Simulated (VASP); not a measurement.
**GW on ZnSe (Stilleite)**

Wanted: how far GW moves the Kohn-Sham levels of ZnSe (Stilleite). The cell is of the zinc-blende type, one of the forms listed for this formula, which need not be the common one. The start is a cell from a database of measured crystal structures.

Method: PBE, spin-orbit coupling; plane waves and PAW (Zn_GW, Se_GW), in the first sound run; inputs show where later runs differ, in VASP 6.6.1.

**1. The structure**

Symmetry: F-43m, No. 216, cubic system. The conventional cell has a = 5.668 Å, b = 5.668 Å, c = 5.668 Å, α = 90.00°, β = 90.00°, γ = 90.00°. Nearest to Zn lie 4 Se at 2.45 Å. Nearest to Se lie 4 Zn at 2.45 Å. Farther neighbours and most contacts between anions are not listed.

**2. Ground state**

The orbitals come from a self-consistent PBE run with a tight EDIFF and a narrow smearing. KPOINTS_OPT adds the bands along a path, which shows whether the mesh holds the band edges.

INCAR reads:

```
SYSTEM = ZnSe
PREC = Accurate
ENCUT = 350
EDIFF = 1E-08
NELM = 100
ISMEAR = 0
SIGMA = 0.01
LREAL = .FALSE.
ALGO = Normal
GGA = PE
LNONCOLLINEAR = .TRUE.
MAGMOM = 0 0 0 0 0 0
NBANDS = 30
GGA_COMPAT = .FALSE.
LASPH = .TRUE.
LSORBIT = .TRUE.
LORBIT = 11
LWAVE = .TRUE.
LCHARG = .FALSE.
KPAR = 8
```

POSCAR reads:

```
ZnSe
1.0
    0.0000000000      2.8338000000      2.8338000000
    2.8338000000      0.0000000000      2.8338000000
    2.8338000000      2.8338000000      0.0000000000
Zn Se
1 1
Direct
    0.0000000000      0.0000000000      0.0000000000
    0.2500000000      0.2500000000      0.2500000000
```

KPOINTS reads:

```
Automatic mesh
0
Gamma
4 4 4
0 0 0
```

KPOINTS_OPT reads:

```
Line mode
12
Line-mode
Reciprocal
  0.00000000   0.00000000   0.00000000 GAMMA
  0.50000000   0.00000000   0.50000000 X

  0.50000000   0.00000000   0.50000000 X
  0.50000000   0.25000000   0.75000000 W

  0.50000000   0.25000000   0.75000000 W
  0.37500000   0.37500000   0.75000000 K

  0.37500000   0.37500000   0.75000000 K
  0.00000000   0.00000000   0.00000000 GAMMA

  0.00000000   0.00000000   0.00000000 GAMMA
  0.50000000   0.50000000   0.50000000 L

  0.50000000   0.50000000   0.50000000 L
  0.62500000   0.25000000   0.62500000 U

  0.62500000   0.25000000   0.62500000 U
  0.50000000   0.25000000   0.75000000 W

  0.50000000   0.25000000   0.75000000 W
  0.50000000   0.50000000   0.50000000 L

  0.50000000   0.50000000   0.50000000 L
  0.37500000   0.37500000   0.75000000 K

  0.62500000   0.25000000   0.62500000 U
  0.50000000   0.00000000   0.50000000 X
```

Potentials, in the order of the species: Zn_GW and Se_GW (PBE family, release 64).

Launch:

```sh
$ mpirun -np 8 vasp_ncl
```

Log:

```text
[banner, memory and clock lines left out]
running    8 mpi-ranks, on    1 nodes
 distrk:  each k-point on    1 cores,    8 groups
 distr:  one band on    1 cores,    1 groups

 POSCAR found type information on POSCAR ZnSe
 POSCAR found :  2 types and       2 ions
|                                                                             |
|           W    W    AA    RRRRR   N    N  II  N    N   GGGG   !!!           |
|           W    W   A  A   R    R  NN   N  II  NN   N  G    G  !!!           |
|           W    W  A    A  R    R  N N  N  II  N N  N  G       !!!           |
|           W WW W  AAAAAA  RRRRR   N  N N  II  N  N N  G  GGG   !            |
|           WW  WW  A    A  R   R   N   NN  II  N   NN  G    G                |
|           W    W  A    A  R    R  N    N  II  N    N   GGGG   !!!           |
|                                                                             |
|     For optimal performance we recommend to set                             |
|       NCORE = 2 up to number-of-cores-per-socket                            |
|     NCORE specifies how many cores store one orbital (NPAR=cpu/NCORE).      |
|     This setting can greatly improve the performance of VASP for DFT.       |
|     The default, NCORE=1 might be grossly inefficient on modern             |
|     multi-core architectures or massively parallel machines. Do your        |
|     Unfortunately you need to use the default for GW and RPA                |
|     calculations (for HF NCORE is supported but not extensively tested      |
|     yet).                                                                   |
|                                                                             |

 LDA part: xc-table for (Slater+PW92), standard interpolation
 POSCAR, INCAR and KPOINTS ok, starting setup
 FFT: planning ... GRIDC
 FFT: planning ... GRID_SOFT
 FFT: planning ... GRID
 WAVECAR not read
 entering main loop
       N       E                     dE             d eps       ncg     rms          rms(c)
DAV:   1     0.153703943196E+03    0.15370E+03   -0.62219E+03   656   0.156E+03
DAV:   2     0.214035141694E+02   -0.13230E+03   -0.12302E+03   676   0.351E+02
DAV:   3    -0.473857722791E+01   -0.26142E+02   -0.25398E+02   844   0.169E+02
DAV:   4    -0.626124708443E+01   -0.15227E+01   -0.15178E+01   954   0.462E+01
DAV:   5    -0.629437586737E+01   -0.33129E-01   -0.33126E-01   856   0.635E+00    0.257E+00
DAV:   6    -0.600518217124E+01    0.28919E+00   -0.57514E-01   930   0.510E+01    0.126E+00
DAV:   7    -0.598437417373E+01    0.20808E-01   -0.30413E-01   960   0.987E+00    0.564E-01
DAV:   8    -0.598425317837E+01    0.12100E-03   -0.58374E-03  1074   0.192E+00    0.304E-01
DAV:   9    -0.598471881358E+01   -0.46564E-03   -0.22642E-03   944   0.548E-01    0.403E-02
DAV:  10    -0.598475817827E+01   -0.39365E-04   -0.10252E-04   954   0.175E-01    0.247E-02
DAV:  11    -0.598478913894E+01   -0.30961E-04   -0.22555E-05   768   0.377E-02    0.124E-02
DAV:  12    -0.598479989430E+01   -0.10755E-04   -0.14389E-05   736   0.365E-02    0.169E-03
DAV:  13    -0.598480053748E+01   -0.64318E-06   -0.86240E-07   984   0.262E-02    0.927E-04
DAV:  14    -0.598480072533E+01   -0.18785E-06   -0.15106E-07   944   0.932E-03    0.348E-04
DAV:  15    -0.598480073646E+01   -0.11134E-07   -0.56973E-09   658   0.248E-03    0.155E-04
DAV:  16    -0.598480074581E+01   -0.93498E-08   -0.11403E-08   652   0.137E-03
   1 F= -.59848007E+01 E0= -.59848007E+01  d E =-.100447E-55  mag=     0.0000     0.0000     0.0000
 Start KPOINTS_OPT (optional k-point list driver)
k-point batch [1-10\120]
       N       E                     dE             ncg
DAV:   1     0.114880823475E+04   -0.51021E+03      630
DAV:   2    -0.219168134056E+03   -0.13680E+04      706
DAV:   3    -0.481187641565E+03   -0.26202E+03      794
DAV:   4    -0.497219659803E+03   -0.16032E+02      944
DAV:   5    -0.497547262872E+03   -0.32760E+00      842
DAV:   6    -0.497555994272E+03   -0.87314E-02      976
DAV:   7    -0.497556149405E+03   -0.15513E-03      896
DAV:   8    -0.497556153866E+03   -0.44614E-05      944
DAV:   9    -0.497556153961E+03   -0.95104E-07      874
DAV:  10    -0.497556153963E+03   -0.23098E-08      584
[...]
k-point batch [111-120\120]
       N       E                     dE             ncg
DAV:   1     0.104608490859E+04   -0.41081E+04      650
DAV:   2    -0.283119705408E+03   -0.13292E+04      674
DAV:   3    -0.559738539749E+03   -0.27662E+03      800
DAV:   4    -0.575262336749E+03   -0.15524E+02      986
DAV:   5    -0.575548549847E+03   -0.28621E+00      924
DAV:   6    -0.575555106605E+03   -0.65568E-02      986
DAV:   7    -0.575555276650E+03   -0.17004E-03      898
DAV:   8    -0.575555281228E+03   -0.45778E-05      954
DAV:   9    -0.575555281408E+03   -0.18014E-06      912
DAV:  10    -0.575555281411E+03   -0.33904E-08      682
 writing wavefunctions
```

Wall time 15 s (8 MPI ranks of Intel Xeon 6975P-C (Granite Rapids), shared host); peak memory 1.6 GiB.

The logs omit lines about the potential files and the build; timing stands in the text.

From OUTCAR (step 2):

```text
ion  position               nearest neighbor table
   1  0.000  0.000  0.000-   2 2.45   2 2.45   2 2.45   2 2.45
   2  0.250  0.250  0.250-   1 2.45   1 2.45   1 2.45   1 2.45

  LATTYP: Found a face centered cubic cell.
 ALAT       =     5.6676000000

 Subroutine GETGRP returns: Found 24 space group operations
 (whereof 24 operations were pure point group operations)

The static configuration has the point symmetry T_d .

 Found     10 irreducible k-points:

   k-points           NKPTS =     10   k-points in BZ     NKDIM =     10   number of bands    NBANDS=     30

   dimension x,y,z NGX =    24 NGY =   24 NGZ =   24
   dimension x,y,z NGXF=    48 NGYF=   48 NGZF=   48

   ENCUT  =  350.0 eV  25.72 Ry    5.07 a.u.   6.11  6.11  6.11*2*pi/ulx,y,z

   NELECT =      18.0000    total number of electrons

 k-points in reciprocal lattice and weights: Automatic mesh
   0.00000000  0.00000000  0.00000000       0.016
   0.25000000  0.00000000  0.00000000       0.062
  -0.25000000  0.00000000  0.00000000       0.062
   0.50000000  0.00000000  0.00000000       0.062
   0.25000000  0.25000000  0.00000000       0.094
   0.50000000  0.25000000  0.00000000       0.188
   0.50000000 -0.25000000  0.00000000       0.188
  -0.25000000  0.25000000  0.00000000       0.188
   0.50000000  0.50000000  0.00000000       0.047
  -0.25000000  0.50000000  0.25000000       0.094

 average (electrostatic) potential at core
       1 -65.3347       2 -54.8673

 E-fermi :   2.9104

 k-point     1 :       0.0000    0.0000    0.0000
  band No.  band energies     occupation
    ...
     14       2.4234      1.00000
     15       2.8007      1.00000
     16       2.8007      1.00000
     17       2.8007      1.00000
     18       2.8007      1.00000
     19       3.9427      0.00000
     20       3.9427      0.00000
     21       8.3542      0.00000
     22       8.3542      0.00000
     23       8.5029      0.00000
    ...

 k-point     2 :       0.2500    0.0000    0.0000
  band No.  band energies     occupation
    ...
     14      -0.3844      1.00000
     15       2.0800      1.00000
     16       2.0800      1.00000
     17       2.3066      1.00000
     18       2.3202      1.00000
     19       5.4024      0.00000
     20       5.4024      0.00000
     21       9.0369      0.00000
     22       9.0369      0.00000
     23       9.1330      0.00000
    ...

 k-point     3 :      -0.2500    0.0000    0.0000
  band No.  band energies     occupation
    ...
     14      -0.3844      1.00000
     15       2.0800      1.00000
     16       2.0800      1.00000
     17       2.3066      1.00000
     18       2.3202      1.00000
     19       5.4024      0.00000
     20       5.4024      0.00000
     21       9.0369      0.00000
     22       9.0369      0.00000
     23       9.1330      0.00000
    ...

  Total        0.6897409      0.6897409      0.6897409      0.0000000     -0.0000000     -0.0000000
  in kB       24.2805765     24.2805765     24.2805765      0.0000000     -0.0000000     -0.0000000
  external PRESSURE =      24.2805765 kB  Pullay stress =       0.0000000 kB

  energy-cutoff  :      350.00
  volume of cell :       45.51
      direct lattice vectors                 reciprocal lattice vectors
     0.000000000  2.833800000  2.833800000    -0.176441527  0.176441527  0.176441527
     2.833800000  0.000000000  2.833800000     0.176441527 -0.176441527  0.176441527
     2.833800000  2.833800000  0.000000000     0.176441527  0.176441527 -0.176441527

 POSITION                                       TOTAL-FORCE (eV/Angst)
 -----------------------------------------------------------------------------------
      0.00000      0.00000      0.00000        -0.000000     -0.000000      0.000000
      1.41690      1.41690      1.41690         0.000000      0.000000     -0.000000
 -----------------------------------------------------------------------------------
    total drift:                               -0.000001     -0.000001     -0.000001

  FREE ENERGIE OF THE ION-ELECTRON SYSTEM (eV)
  ---------------------------------------------------
  free  energy   TOTEN  =        -5.9848007458 eV

  energy  without entropy=       -5.9848007458  energy(sigma->0) =       -5.98480075

 Spin-Orbit-Coupling matrix elements
 Ion:    1  E_soc:     -0.0129031
 Ion:    2  E_soc:     -0.0429415

 total charge
# of ion       s       p       d       tot
------------------------------------------
    1        0.507   0.438   9.763  10.708
    2        1.417   2.401   0.029   3.847
--------------------------------------------------
tot          1.924   2.839   9.792  14.555

 magnetization (x)
# of ion       s       p       d       tot
------------------------------------------
    1        0.000  -0.000  -0.000   0.000
    2        0.000   0.000   0.000   0.000
--------------------------------------------------
tot          0.000   0.000  -0.000   0.000

 magnetization (y)
# of ion       s       p       d       tot
------------------------------------------
    1        0.000  -0.000   0.000  -0.000
    2        0.000   0.000  -0.000   0.000
--------------------------------------------------
tot          0.000   0.000   0.000   0.000

 magnetization (z)
# of ion       s       p       d       tot
------------------------------------------
    1        0.000  -0.000   0.000   0.000
    2       -0.000   0.000  -0.000   0.000
--------------------------------------------------
tot          0.000  -0.000   0.000   0.000

[... 3 further parts left out ...]
```

LASPH is on here and off in scalar runs of this session, so a comparison with those holds both changes.

Numbers from this step:

```
free energy (TOTEN)               : -5.985 eV
Fermi energy                      : 2.910 eV
pressure                          : 2.428 GPa
least gap on mesh and path        : 1.142 eV
least direct gap on mesh and path : 1.142 eV
```

The spin moment in the PAW sphere vanishes on all atoms.

On-site spin-orbit energy by atom:

```
atom  on-site spin-orbit energy (eV)
 Zn1                         -0.0129
 Se2                         -0.0429
```

The highest empty bands on the path are converged less tightly, to about 0.1 eV. The electronic bands at the labelled points (eV, zero at the valence-band top; v1 is the highest filled band, c1 the lowest empty one):

```
          point     v4     v3     v2     v1    c1    c2    c3    c4
              Γ   0.00   0.00   0.00   0.00  1.14  1.14  5.55  5.55
0.45 of the way  -1.32  -1.32  -1.14  -1.14  3.73  3.73  4.01  4.01
              X  -2.40  -2.40  -2.23  -2.23  2.84  2.84  3.32  3.32
0.55 of the way  -2.76  -2.65  -2.56  -2.55  3.87  3.89  4.24  4.33
              W  -3.00  -2.83  -2.78  -2.77  5.24  5.34  5.42  5.50
0.45 of the way  -3.17  -3.05  -2.38  -2.33  4.28  4.33  5.43  5.54
              K  -3.28  -3.17  -1.92  -1.92  3.44  3.44  5.40  5.51
0.45 of the way  -2.15  -2.06  -0.73  -0.72  3.75  3.83  5.97  6.06
              Γ   0.00   0.00   0.00   0.00  1.14  1.14  5.55  5.55
0.45 of the way  -0.66  -0.66  -0.43  -0.42  2.59  2.59  6.18  6.18
              L  -1.11  -1.11  -0.88  -0.88  2.40  2.40  6.20  6.20
0.45 of the way  -2.23  -2.17  -1.31  -1.31  3.52  3.56  5.66  5.69
              U  -3.28  -3.17  -1.92  -1.92  3.44  3.44  5.40  5.51
0.45 of the way  -3.20  -3.09  -2.26  -2.22  4.05  4.08  5.42  5.54
              W  -3.00  -2.83  -2.78  -2.77  5.24  5.34  5.42  5.50
0.45 of the way  -2.74  -2.64  -1.72  -1.67  4.21  4.29  5.37  5.39
              L  -1.11  -1.11  -0.88  -0.88  2.40  2.40  6.20  6.20
0.45 of the way  -2.23  -2.17  -1.31  -1.31  3.52  3.56  5.66  5.69
              K  -3.28  -3.17  -1.92  -1.92  3.44  3.44  5.40  5.51
      jump to U  -3.28  -3.17  -1.92  -1.92  3.44  3.44  5.40  5.51
0.45 of the way  -2.80  -2.73  -2.19  -2.18  3.13  3.14  4.00  4.06
              X  -2.40  -2.40  -2.23  -2.23  2.84  2.84  3.32  3.32
```

Of the projections kept (Zn, Se), the largest for each band there, as a share of the weight inside these atoms' spheres; weight between the spheres isn't counted:

```
point       v4       v3       v2       v1       c1       c2       c3       c4
    Γ  Se 0.79  Se 0.79  Se 0.79  Se 0.79  Zn 0.54  Zn 0.54  Zn 0.74  Zn 0.74
    X  Se 0.75  Se 0.75  Se 0.74  Se 0.74  Zn 0.63  Zn 0.63  Zn 0.65  Zn 0.65
    W  Se 0.66  Se 0.66  Se 0.74  Se 0.71  Se 0.58  Se 0.71  Se 0.60  Se 0.53
    K  Se 0.67  Se 0.67  Se 0.74  Se 0.74  Zn 0.64  Zn 0.64  Se 0.58  Se 0.58
    Γ  Se 0.79  Se 0.79  Se 0.79  Se 0.79  Zn 0.54  Zn 0.54  Zn 0.74  Zn 0.74
    L  Se 0.75  Se 0.75  Se 0.76  Se 0.76  Zn 0.65  Zn 0.65  Zn 0.64  Zn 0.64
```

The cell has a gap of 1.14 eV on mesh and path and a pressure of +2.4 GPa, which holds the misfit of the given cell and coordinates with this functional, and any error of cutoff, mesh and data sets.

**3. Empty bands, SOC yes, program vasp ncl**

The next step needs empty bands that the ground-state run didn't converge, so the Hamiltonian is diagonalised exactly for NBANDS bands, in a single step. LOPTICS writes the k-derivatives of the orbitals (WAVEDER), which give the long-wavelength limit of the screening.

INCAR reads:

```
SYSTEM = ZnSe
PREC = Accurate
ENCUT = 350
ISMEAR = 0
SIGMA = 0.01
LREAL = .FALSE.
GGA = PE
LNONCOLLINEAR = .TRUE.
MAGMOM = 0 0 0 0 0 0
NBANDS = 272
GGA_COMPAT = .FALSE.
LASPH = .TRUE.
LSORBIT = .TRUE.
ALGO = Exact
NELM = 1
LWAVE = .TRUE.
LCHARG = .FALSE.
LOPTICS = .TRUE.
NEDOS = 1000
CSHIFT = 0.1
```

POSCAR is that of step 2.

KPOINTS is that of step 2.

Launch:

```sh
$ mpirun -np 8 vasp_ncl
```

Log:

```text
[banner, memory and clock lines left out]
running    8 mpi-ranks, on    1 nodes
 distrk:  each k-point on    8 cores,    1 groups
 distr:  one band on    1 cores,    8 groups

 POSCAR found type information on POSCAR ZnSe
 POSCAR found :  2 types and       2 ions
 [... a notice as in an earlier step ...]

 LDA part: xc-table for (Slater+PW92), standard interpolation
 found WAVECAR, reading the header
  number of bands has changed, file:    30 present:   272
  trying to continue reading WAVECAR, but it might fail
 POSCAR, INCAR and KPOINTS ok, starting setup
 FFT: planning ... GRIDC
 FFT: planning ... GRID_SOFT
 FFT: planning ... GRID
 reading WAVECAR
 random initialization beyond band           30
 the WAVECAR file was read successfully
 initial charge from wavefunction
 entering main loop
       N       E                     dE             d eps       ncg     rms          rms(c)
DIA:   1    -0.598480074867E+01   -0.59848E+01    0.00000E+00     0   0.000E+00
   1 F= -.59848007E+01 E0= -.59848007E+01  d E =-.101756E-22  mag=    -0.0000     0.0000     0.0000
 writing wavefunctions
 optical routines
 imaginary and real dielectric function
 recalculating local potential from charge density
 direction            1
 direction            2
 direction            3
```

Wall time 9.4 s (8 MPI ranks); peak memory 1.6 GiB; 71 s of CPU time.

Parts of OUTCAR (step 3):

```text
The static configuration has the point symmetry T_d .

 Found     10 irreducible k-points:

   k-points           NKPTS =     10   k-points in BZ     NKDIM =     10   number of bands    NBANDS=    272

   NELECT =      18.0000    total number of electrons

 E-fermi :   2.8673

 k-point     6 :       0.5000    0.2500    0.0000
  band No.  band energies     occupation
    ...
     14      -1.9049      1.00000
     15       0.1797      1.00000
     16       0.2560      1.00000
     17       1.0842      1.00000
     18       1.0883      1.00000
     19       6.4006      0.00000
     20       6.4134      0.00000
     21       8.2011      0.00000
     22       8.3080      0.00000
     23      10.1596      0.00000
    ...

  Total        0.6898120      0.6898120      0.6898120      0.0000000      0.0000000      0.0000000
  in kB       24.2830796     24.2830796     24.2830796      0.0000000      0.0000000      0.0000000
  external PRESSURE =      24.2830796 kB  Pullay stress =       0.0000000 kB

 POSITION                                       TOTAL-FORCE (eV/Angst)
 -----------------------------------------------------------------------------------
      0.00000      0.00000      0.00000        -0.000000     -0.000000     -0.000000
      1.41690      1.41690      1.41690         0.000000      0.000000      0.000000
 -----------------------------------------------------------------------------------
    total drift:                               -0.000001     -0.000001     -0.000001

  FREE ENERGIE OF THE ION-ELECTRON SYSTEM (eV)
  ---------------------------------------------------
  free  energy   TOTEN  =        -5.9848007487 eV

  energy  without entropy=       -5.9848007487  energy(sigma->0) =       -5.98480075

 plasma frequency squared (from intraband transitions) (eV^2)
  --------------------------------------------------------------------------------------
       0.000      -0.000       0.000
       0.000       0.000       0.000
      -0.000       0.000       0.000

 Spin-Orbit-Coupling matrix elements
 Ion:    1  E_soc:     -0.0129031
 Ion:    2  E_soc:     -0.0429413

[... 12 parts as in an earlier step ...]

[... 1 further part left out ...]
```

The gap is read on the k-mesh alone, so it is an upper bound where the band edges lie off the mesh, and a coarse mesh can show a gap where there is none.

A gap read on the k-mesh alone can miss the band edges.

Numbers from this step:

```
gap on the k-mesh              : 1.142 eV
least direct gap on the k-mesh : 1.142 eV
```

WAVECAR now holds 272 bands for 18 electrons. Its independent-particle dielectric tensor has xx, yy, zz = 15.2, 15.2, 15.2 on this mesh. It isn't tested for convergence in mesh or bands and lacks local fields, and at a small direct gap a coarse mesh makes it too large, which overscreens the GW step.

[end of part 1 of 3]

[Lines on the potential files, build, host, timing and source positions are cut from VASP's logs without a mark.]

[Logs are printed without paths, hosts, clocks, repeated set-up lines and the standing remarks that a program may print on its own settings, such as how far it seeks lower states.]

[Hosts, paths, dates, database ids (printed as entryN), source tags and the programs' standing remarks are cut or masked in the printed files.]

[Pressures printed for these runs are not shown converged in the cutoff: they can be off by several GPa and have the wrong sign.]

[In band tables of VASP the shares of atoms and orbitals are scaled to a sum of 1 inside the atoms' spheres.]
